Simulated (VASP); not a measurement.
A convergence study with VASP on TlBr (CsCl type): a few settings are varied, all else stays as given below, so the limit is that of these other settings. The cell's lengths are 1 % over those of the tabulated start and one atom is moved, so it is off equilibrium.

```xyz
2
Lattice="4.0299 0.0000 0.0000 0.0000 4.0299 0.0000 0.0000 0.0000 4.0299" Properties=species:S:1:pos:R:3 pbc="T T T"
Tl     0.0000     0.0000     0.0000
Br     2.0756     2.0149     2.0149
```

The numbers are results of PBE GGA, VASP's PBE PAW potentials (set 64) (plane waves; VASP), not measurements. The last row used: ADDGRID = .TRUE., 500 eV cut-off, 7×7×7 Γ-centred mesh, Gaussian smearing of 0.050 eV, potentials Tl_d Br.

Unless said otherwise, spin-orbit coupling is left out, though it shifts the bands of the heavy elements here. Gaps are read on the run's mesh, which can miss a band edge.

```
setting                                         E (eV/atom)  pressure (GPa)  gap on the mesh (eV)  plane waves
----------------------------------------------  -----------  --------------  --------------------  -----------
ADDGRID = unset, ENCUT = 200, PREC = Low                ___             ___                 2.356          441
ADDGRID = unset, ENCUT = 200, PREC = Normal         -2.7418           -9.47                 2.356          441
ADDGRID = .TRUE., ENCUT = 200, PREC = Normal        -2.7418           -9.45                 2.356          441
ADDGRID = .TRUE., ENCUT = 200, PREC = Accurate      -2.7294           -9.61                 2.354          441
ADDGRID = unset, ENCUT = 300, PREC = Low            -2.7725            0.12                 2.350          787
ADDGRID = unset, ENCUT = 300, PREC = Normal         -2.7732            0.10                 2.350          787
ADDGRID = .TRUE., ENCUT = 300, PREC = Normal        -2.7731            0.10                 2.350          787
ADDGRID = .TRUE., ENCUT = 300, PREC = Accurate      -2.7732            0.10                 2.350          787
ADDGRID = unset, ENCUT = 400, PREC = Low            -2.7714            0.31                 2.349         1213
ADDGRID = unset, ENCUT = 400, PREC = Normal         -2.7721            0.29                 2.350         1213
ADDGRID = .TRUE., ENCUT = 400, PREC = Normal        -2.7720            0.29                 2.350         1213
ADDGRID = .TRUE., ENCUT = 400, PREC = Accurate      -2.7720            0.29                 2.350         1213
ADDGRID = unset, ENCUT = 500, PREC = Low                ___             ___                 2.350         1677
ADDGRID = unset, ENCUT = 500, PREC = Normal         -2.7721            0.34                 2.350         1677
ADDGRID = .TRUE., ENCUT = 500, PREC = Normal        -2.7721            0.33                 2.350         1677
ADDGRID = .TRUE., ENCUT = 500, PREC = Accurate      -2.7721            0.33                 2.350         1677
```

**Question.** Complete the blanks.

**Answer.** 
- ADDGRID = unset, ENCUT = 200, PREC = Low, E (eV/atom): -2.7421
- ADDGRID = unset, ENCUT = 200, PREC = Low, pressure (GPa): -9.41
- ADDGRID = unset, ENCUT = 500, PREC = Low, E (eV/atom): -2.7715
- ADDGRID = unset, ENCUT = 500, PREC = Low, pressure (GPa): 0.36

Left out are rungs that failed or repeat a setting and relaxations that didn't move; long series are thinned to 24 rows.

The compound is TlBr in the CsCl type structure. The cell was not relaxed at this level, it is distorted from the ideal structure.
